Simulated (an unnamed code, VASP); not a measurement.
# WSe2 in two plane-wave programs, part 2 of 2

Wanted: the spread between two codes on one cell, functional and k mesh. The cell is generated by rule, not measured, and may not be a known phase. Of the first pair: The structure shown is the start of the unnamed-code relaxation below; VASP solves that cell, so the two are compared at the walk's first step.

VASP 6.6.1 and the unnamed code.

So far: The structure; the unnamed code: relaxation, r2SCAN with D3(BJ); VASP: single point, r2SCAN with D3(BJ), start cell, pair 1.

## Step 4: Comparison

Known differences besides the potentials themselves: VASP keeps PBE cores, the unnamed code makes them for the functional; fixed occupations in the unnamed code, narrow Gaussian smearing in VASP; the data sets hold 138 valence electrons in the unnamed code (on its default PAW (the set named soft_2) files) and 54 in VASP; the cutoff is 500 eV in the unnamed code and 580 eV in VASP. Total energies have different zeros and are not compared.

Forces (eV/Å; atoms numbered as in POSCAR):

```csv
atom,"unnamed code x, y, z","VASP x, y, z"
Se1,"0.000, 0.000, -0.543","0.000, 0.000, -0.506"
Se2,"0.000, 0.000, 0.568","0.000, 0.000, 0.533"
Se3,"0.000, 0.000, -0.543","0.000, 0.000, -0.506"
Se4,"0.000, 0.000, 0.568","0.000, 0.000, 0.533"
Se5,"0.000, 0.000, -0.543","0.000, 0.000, -0.506"
Se6,"0.000, 0.000, 0.568","0.000, 0.000, 0.533"
W7,"0.000, 0.000, -0.026","0.000, 0.000, -0.027"
W8,"0.000, 0.000, -0.026","0.000, 0.000, -0.027"
W9,"0.000, 0.000, -0.026","0.000, 0.000, -0.027"
```

The forces differ by 17 meV/Å r.m.s., which is 6.9 % of the r.m.s. force of 0.245 eV/Å (both taken over all components).

## Step 5: unnamed code: relaxation, r2SCAN with D3(BJ)

This run makes the geometry at which the two programs are then compared. The cell compared in this pair holds 174.51 Å³, against 169.70 Å³ for the pair before.

The structure compared here is the end of the unnamed-code relaxation.

This is the run of step 2 again, met here at its other cell.

## Step 6: VASP: single point, r2SCAN with D3(BJ), cell relaxed in part, pair 2

The same cell, functional and mesh now go to VASP, with its own data sets.

INCAR reads:

```
SYSTEM = WSe2
PREC = Accurate
ENCUT = 660
EDIFF = 1E-06
NELM = 120
ISMEAR = 0
SIGMA = 0.01
LREAL = .FALSE.
ALGO = Normal
METAGGA = R2SCAN
IVDW = 12
VDW_S6 = 1
VDW_S8 = 0.78981345
VDW_A1 = 0.49484001
VDW_A2 = 5.73083694
LASPH = .TRUE.
NBANDS = 36
LORBIT = 11
LWAVE = .FALSE.
LCHARG = .FALSE.
ISIF = 2
GGA_COMPAT = .FALSE.
EFERMI = MIDGAP
LMIXTAU = .TRUE.
KPAR = 2
```

POSCAR reads:

```
WSe2
1.0
    3.1700000000      0.0000000000      0.0000000000
   -1.5850000000      2.7453005300      0.0000000000
    0.0000000000      0.0000000000     20.0529961040
Se W
6 3
Direct
    0.3333333333      0.6666666667      0.0008156326
    0.3333333333      0.6666666667      0.1715119052
    0.0000000000      0.0000000000      0.3341489659
    0.0000000000      0.0000000000      0.5048452386
    0.6666666667      0.3333333333      0.6674822992
    0.6666666667      0.3333333333      0.8381785719
    0.0000000000      0.0000000000      0.0861340007
    0.6666666667      0.3333333333      0.4194673340
    0.3333333333      0.6666666667      0.7528006673
```

KPOINTS reads:

```
Automatic mesh
0
Gamma
8 8 2
0 0 0
```

The projector-augmented-wave data sets are Se and W (PBE family, release 64).

Command:

```sh
$ mpirun -np 2 vasp_std
```

Numbers of over 12 decimals in the logs are rounded to 6 here.

What it wrote:

```text
[banner, memory and clock lines left out]
running    2 mpi-ranks, on    1 nodes
[...]
[... a notice as in an earlier step ...]

 LDA part: xc-table for (None), standard interpolation
 POSCAR, INCAR and KPOINTS ok, starting setup
[...]
entering main loop
       N       E                     dE             d eps       ncg     rms          rms(c)
DAV:   1     0.169426189952E+03    0.16943E+03   -0.27945E+04  1440   0.165E+03
DAV:   2    -0.219134175698E+03   -0.38856E+03   -0.37321E+03  1896   0.321E+02
DAV:   3    -0.251420818709E+03   -0.32287E+02   -0.31841E+02  1792   0.851E+01
DAV:   4    -0.252337550064E+03   -0.91673E+00   -0.91158E+00  1992   0.148E+01
[...]
DAV:  47    -0.245091449735E+03    0.42628E-04   -0.18969E-05  1596   0.330E-02    0.302E-02
DAV:  48    -0.245091469638E+03   -0.19903E-04   -0.37822E-06  1580   0.139E-02    0.117E-02
DAV:  49    -0.245091469118E+03    0.52012E-06   -0.45266E-07   800   0.616E-03
   1 F= -.24716149E+03 E0= -.24716149E+03  d E =0.000000E+00
```

From OUTCAR (step 6):

```text
 Edisp (eV)   -2.07002

  Total      11.22718    11.22718    -0.46872     0.00000     0.00000    -0.00000
  in kB     103.07492   103.07492    -4.30329     0.00000     0.00000    -0.00000
  external pressure =       67.28 kB  Pullay stress =        0.00 kB

 POSITION                                       TOTAL-FORCE (eV/Angst)
 -----------------------------------------------------------------------------------
     -0.00000      1.83020      0.01636         0.000000     -0.000000      0.047572
     -0.00000      1.83020      3.43933        -0.000000      0.000000     -0.046882
      0.00000      0.00000      6.70069        -0.000000      0.000000      0.047572
      0.00000      0.00000     10.12366        -0.000000      0.000000     -0.046882
      1.58500      0.91510     13.38502         0.000000      0.000000      0.047572
      1.58500      0.91510     16.80799        -0.000000      0.000000     -0.046882
      0.00000      0.00000      1.72724         0.000000     -0.000000     -0.000690
      1.58500      0.91510      8.41158         0.000000     -0.000000     -0.000690
     -0.00000      1.83020     15.09591         0.000000     -0.000000     -0.000690
 -----------------------------------------------------------------------------------
    total drift:                                0.000000     -0.000000      0.001316

  FREE ENERGIE OF THE ION-ELECTRON SYSTEM (eV)
  ---------------------------------------------------
  free  energy   TOTEN  =      -247.1614864894 eV

  energy  without entropy=     -247.1614864894  energy(sigma->0) =     -247.16148649

[... 1 part as in an earlier step ...]

[... 2 further parts left out ...]
[key lines of the parts left out:]
E-fermi :   5.9036
```

The run ends at a pressure of 6.73 GPa, with forces up to 0.048 eV/Å.

## Step 7: Side by side

What differs besides the data sets and the points named for the pairs above, as far as they apply: the data sets hold 138 valence electrons in the unnamed code (on its default PAW (the set named soft_2) files) and 54 in VASP; the cutoff is 500 eV in the unnamed code and 660 eV in VASP; the unnamed code's pressure holds a Pulay correction, VASP's none. Total energies have different zeros and are not compared.

Compared:

```csv
quantity,unnamed code,VASP,difference
pressure (GPa),7.25,6.73,+0.52
gap on the k mesh (eV),1.494,1.495,-0.002
```

Forces (eV/Å; atoms numbered as in POSCAR):

```
atom      unnamed x, y, z          VASP x, y, z
 Se1  0.000, 0.000, 0.000   0.000, 0.000, 0.048
 Se2  0.000, 0.000, 0.000  0.000, 0.000, -0.047
 Se3  0.000, 0.000, 0.000   0.000, 0.000, 0.048
 Se4  0.000, 0.000, 0.000  0.000, 0.000, -0.047
 Se5  0.000, 0.000, 0.000   0.000, 0.000, 0.048
 Se6  0.000, 0.000, 0.000  0.000, 0.000, -0.047
  W7  0.000, 0.000, 0.000  0.000, 0.000, -0.001
  W8  0.000, 0.000, 0.000  0.000, 0.000, -0.001
  W9  0.000, 0.000, 0.000  0.000, 0.000, -0.001
```

The forces differ by 22 meV/Å r.m.s., where the r.m.s. force is 0.000 eV/Å in the unnamed code and 0.022 eV/Å in VASP: the atoms lie near their places of rest in the unnamed code, so a percentage would say little (all taken over all components). A gap on the mesh is an upper bound, since the band edges may lie between its points; neither run holds spin-orbit coupling, which can move the band edges of a compound of W.

## Step 8: Summary of results

| Quantity | Value |
| --- | --- |
| r.m.s. force difference (single point, r2SCAN with D3(BJ), start cell, pair 1) | 6.9 % of the r.m.s. force |
| r.m.s. force difference (single point, r2SCAN with D3(BJ), cell relaxed in part, pair 2) | 22 meV/Å |
| difference in pressure (single point, r2SCAN with D3(BJ), cell relaxed in part, pair 2) | 0.52 GPa |

**Reading.** The r.m.s. force difference is 6.9 % of the r.m.s. force (single point, r2SCAN with D3(BJ), start cell, pair 1), beyond the 3 % picked in this series as the mark of a large difference. The data sets hold unlike numbers of valence electrons (138 in the unnamed code and 54 in VASP), so part of the differences may come from the potentials. What causes the difference of the single point, r2SCAN with D3(BJ), start cell, pair 1 pair stays open here. What causes the difference of the single point, r2SCAN with D3(BJ), cell relaxed in part, pair 2 pair stays open here. Such differences can come from data sets, numerical settings and the points named under the comparisons, not from the functional's error against experiment.

[Lines on the potential files, build, host, timing and source positions are cut from VASP's logs without a mark.]

[Logs are printed without paths, hosts, clocks, repeated set-up lines and the standing remarks that a program may print on its own settings, such as how far it seeks lower states.]

[Hosts, paths, dates, database ids (printed as entryN), source tags and the programs' standing remarks are cut or masked in the printed files.]

[VASP runs that did not converge can be left out without a line of their own.]
